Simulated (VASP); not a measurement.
VASP runs on CrO2 (space group P4_2/mnm) share one base input (PBE GGA, plane waves, VASP's PBE PAW potentials (set 64)) and change the settings named in each case.

INCAR:
```
SYSTEM  =  CrO2
PREC  =  Accurate; ENCUT  =  400; LREAL  =  .FALSE.
LASPH  =  .TRUE.
EDIFF  =  1E-6; NELM  =  100; ALGO  =  Normal
LMAXMIX  =  4
ISMEAR  =  -1; SIGMA  =  0.05
GGA  =  PE
MAGMOM  =  3.0 3.0 0.0 0.0 0.0 0.0
ISPIN  =  2
ISIF  =  2
LWAVE  =  .FALSE.; LCHARG  =  .FALSE.; LORBIT  =  11
```

**KPOINTS**
```
Automatic mesh
0
gamma
  3 3 5
```

**POSCAR**
```
CrO2
1
    4.4157220000     0.0000000000     0.0000000000
    0.0000000000     4.4157220000     0.0000000000
    0.0000000000     0.0000000000     2.8437470000
Cr O
2 4
Direct
  0.0000000000   0.0000000000   0.0000000000
  0.5000000000   0.5000000000   0.5000000000
  0.3049600000   0.3049600000   0.0000000000
  0.8049600000   0.1950400000   0.5000000000
  0.1950400000   0.8049600000   0.5000000000
  0.6950400000   0.6950400000   0.0000000000
```

POTCAR, in this order: Cr_pv O (PBE.64 set). Program: vasp_std.

```
change                                                                 E(σ→0) (eV/atom)  pressure (GPa)  largest force (eV/Å)  −TS (eV)
---------------------------------------------------------------------  ----------------  --------------  --------------------  --------
base run                                                                        -8.3821            5.12                 0.386   -0.0155
GGA removed, POTCAR Cr_pv O (LDA.64 set)                                        -9.2853             [?]                   [?]   -0.0186
KPOINTS 3×3×4 Γ-centred mesh                                                    -8.3842            5.11                 0.437   -0.0122
LDAU = .TRUE., LDAUJ = 0 0, LDAUL = 2 -1, LDAUTYPE = 2, LDAUU = 8.0 0           -6.2940           27.56                 1.187   -0.0145
```

Question: Some entries are withheld; supply them.

Answer: 
- GGA removed, POTCAR Cr_pv O (LDA.64 set), pressure (GPa): -11.58
- GGA removed, POTCAR Cr_pv O (LDA.64 set), largest force (eV/Å): 0.216

Energies of different potentials or functionals have different zeros.  The moments were started parallel, and other spin orders were not tried in this run. At 400 eV the pressure can carry a Pulay error. −TS moves as much with the k-mesh as with the functional, so its small differences here say nothing about the functional.

Left out are runs that ran out of time, are held back, or changed the cell or the kind of run, fixed moments of cells without a moment, rows past the twelfth, gaps on odd meshes, pressures of charged cells and columns that move by less than the noise.

The structure was generated: CrO2 was put into the rutile structure, its known phase, with a model cell. The cell was not relaxed at this level, forces remain on its atoms.
